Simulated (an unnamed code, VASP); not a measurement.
# Cross-check of Al14Ga6As7 (Al/GaAs(001) contact) between VASP and the unnamed code, part 3 of 3

One calculation is typed for both programs; each brings its own data sets. How far apart do they land? Of the first pair: The structure shown is the start of the unnamed-code relaxation below; VASP solves that cell, so the two are compared at the walk's first step.

VASP 6.6.1 and the unnamed code.

So far. Step 3 (VASP: single point, PBE, start cell, pair 1): The run ends at a pressure of 4.22 GPa, with forces up to 1.6 eV/Å.

## (6) VASP: single point, PBE, cell relaxed in part, pair 2

Level of this step: PBE; plane waves and PAW (Al, As, Ga_d) (VASP).

The same cell, functional, mesh and smearing now go to VASP, with its own data sets.

INCAR reads:

```
SYSTEM = Al14Ga6As7
PREC = Accurate
ENCUT = 500
EDIFF = 1E-06
NELM = 120
ISMEAR = -1
SIGMA = 0.05
LREAL = .FALSE.
ALGO = Normal
GGA = PE
NBANDS = 96
LORBIT = 11
LWAVE = .FALSE.
LCHARG = .FALSE.
ISIF = 2
LASPH = .TRUE.
GGA_COMPAT = .FALSE.
KPAR = 4
```

POSCAR reads:

```
Al14Ga6As7
1.0
    3.9972746340      0.0000000000      0.0000000000
    0.0000000000      3.9972746340      0.0000000000
    0.0000000000      0.0000000000     33.8913413168
Al As Ga
14 7 6
Direct
    0.5000000000      0.0000000000      0.0040849245
    0.0000000000      0.5000000000      0.0122152531
    0.0000000000      0.0000000000      0.0697151426
    0.5000000000      0.5000000000      0.0675170259
    0.5000000000      0.0000000000      0.1286526840
    0.0000000000      0.5000000000      0.1298958484
    0.0000000000      0.0000000000      0.1902034070
    0.5000000000      0.5000000000      0.1902034070
    0.5000000000      0.0000000000      0.2505109657
    0.0000000000      0.5000000000      0.2517541301
    0.0000000000      0.0000000000      0.3106916715
    0.5000000000      0.5000000000      0.3128897882
    0.5000000000      0.0000000000      0.3681915610
    0.0000000000      0.5000000000      0.3763218895
    0.0000000000      0.0000000000      0.4272068642
    0.5000000000      0.5000000000      0.5180191067
    0.0000000000      0.0000000000      0.6042206825
    0.5000000000      0.5000000000      0.6902034070
    0.0000000000      0.0000000000      0.7761861314
    0.5000000000      0.5000000000      0.8623877073
    0.0000000000      0.0000000000      0.9531999498
    0.5000000000      0.0000000000      0.4747744299
    0.0000000000      0.5000000000      0.5612897485
    0.5000000000      0.0000000000      0.6472442992
    0.0000000000      0.5000000000      0.7331625148
    0.5000000000      0.0000000000      0.8191170655
    0.0000000000      0.5000000000      0.9056323841
```

KPOINTS reads:

```
Automatic mesh
0
Gamma
8 8 1
0 0 0
```

PAW data sets: Al, As and Ga_d (PBE family, release 64).

On the command line:

```sh
$ mpirun -np 4 vasp_std
```

What it wrote:

```text
[banner, memory and clock lines left out]
running    4 mpi-ranks, on    1 nodes
[...]
[... a notice as in an earlier step ...]

 LDA part: xc-table for (Slater+PW92), standard interpolation
 POSCAR, INCAR and KPOINTS ok, starting setup
[...]
entering main loop
       N       E                     dE             d eps       ncg     rms          rms(c)
DAV:   1     0.128854530667E+04    0.12885E+04   -0.58673E+04  2936   0.177E+03
DAV:   2     0.125778960541E+03   -0.11628E+04   -0.11197E+04  3288   0.493E+02
DAV:   3    -0.861865620544E+02   -0.21197E+03   -0.19703E+03  3344   0.162E+02
DAV:   4    -0.107550365995E+03   -0.21364E+02   -0.20657E+02  3816   0.475E+01
[...]
DAV:  18    -0.105747754798E+03   -0.26049E-05   -0.30436E-05  3544   0.100E-01    0.956E-03
DAV:  19    -0.105747754885E+03   -0.86915E-07   -0.12754E-05  3336   0.354E-02    0.290E-03
DAV:  20    -0.105747755017E+03   -0.13161E-06   -0.26293E-06  2320   0.745E-03
   1 F= -.10574776E+03 E0= -.10571522E+03  d E =-.650701E-01
```

From OUTCAR (step 6):

```text
  Total        3.2365197      3.2365197      0.3361074      0.0000000      0.0000000      0.0000000
  in kB        9.5757348      9.5757348      0.9944248      0.0000000      0.0000000      0.0000000
  external PRESSURE =       6.7152981 kB  Pullay stress =       0.0000000 kB

 POSITION                                       TOTAL-FORCE (eV/Angst)
 -----------------------------------------------------------------------------------
      1.99864      0.00000      0.13844         0.000000      0.000000      0.021491
      0.00000      1.99864      0.41399         0.000000      0.000000      0.015454
      0.00000      0.00000      2.36274         0.000000      0.000000     -0.018361
      1.99864      1.99864      2.28824         0.000000      0.000000      0.001853
      1.99864      0.00000      4.36021         0.000000      0.000000     -0.001779
      0.00000      1.99864      4.40234         0.000000      0.000000     -0.004590
      0.00000      0.00000      6.44625         0.000000      0.000000     -0.000000
      1.99864      1.99864      6.44625         0.000000      0.000000     -0.000000
      1.99864      0.00000      8.49015         0.000000      0.000000      0.004590
      0.00000      1.99864      8.53229         0.000000      0.000000      0.001779
      0.00000      0.00000     10.52976         0.000000      0.000000      0.018361
      1.99864      1.99864     10.60425         0.000000      0.000000     -0.001853
      1.99864      0.00000     12.47851         0.000000      0.000000     -0.015454
      0.00000      1.99864     12.75405         0.000000      0.000000     -0.021491
[...]
-----------------------------------------------------------------------------------
    total drift:                                0.000000     -0.000000     -0.000052

  FREE ENERGIE OF THE ION-ELECTRON SYSTEM (eV)
  ---------------------------------------------------
  free  energy   TOTEN  =      -105.7477550167 eV

  energy  without entropy=     -105.6826849518  energy(sigma->0) =     -105.71521998

[... 1 part as in an earlier step ...]

[... 2 further parts left out ...]
[key lines of the parts left out:]
E-fermi :   5.7058
```

The run ends at a pressure of 0.67 GPa, with forces up to 0.021 eV/Å.

## (7) Side by side

What differs besides the data sets and the points named for the pairs above, as far as they apply: the data sets hold 225 valence electrons in the unnamed code (on its default PAW (the set named soft_2) files) and 155 in VASP; the cutoff is 420 eV in the unnamed code and 500 eV in VASP. Total energies have different zeros and are not compared.

The two programs side by side:

| quantity | unnamed code | VASP | difference |
| --- | --- | --- | --- |
| pressure (GPa) | 0.58 | 0.67 | -0.09 |

The largest component of a force difference here is 8 meV/Å.

## (8) Summary of results

* r.m.s. force difference (single point, PBE, start cell, pair 1): 1.1 % of the r.m.s. force
* difference in pressure (single point, PBE, cell relaxed in part, pair 2): -0.089 GPa

**Reading.** The r.m.s. force difference is 1.1 % of the r.m.s. force (single point, PBE, start cell, pair 1), within the 3 % picked in this series as the mark of a large difference. The data sets hold unlike numbers of valence electrons (225 in the unnamed code and 155 in VASP), so part of the differences may come from the potentials. Such differences can come from data sets, numerical settings and the points named under the comparisons, not from the functional's error against experiment.

[Lines on the potential files, build, host, timing and source positions are cut from VASP's logs without a mark.]

[Logs are printed without paths, hosts, clocks, repeated set-up lines and the standing remarks that a program may print on its own settings, such as how far it seeks lower states.]

[Hosts, paths, dates, database ids (printed as entryN), source tags and the programs' standing remarks are cut or masked in the printed files.]

[VASP runs that did not converge can be left out without a line of their own.]
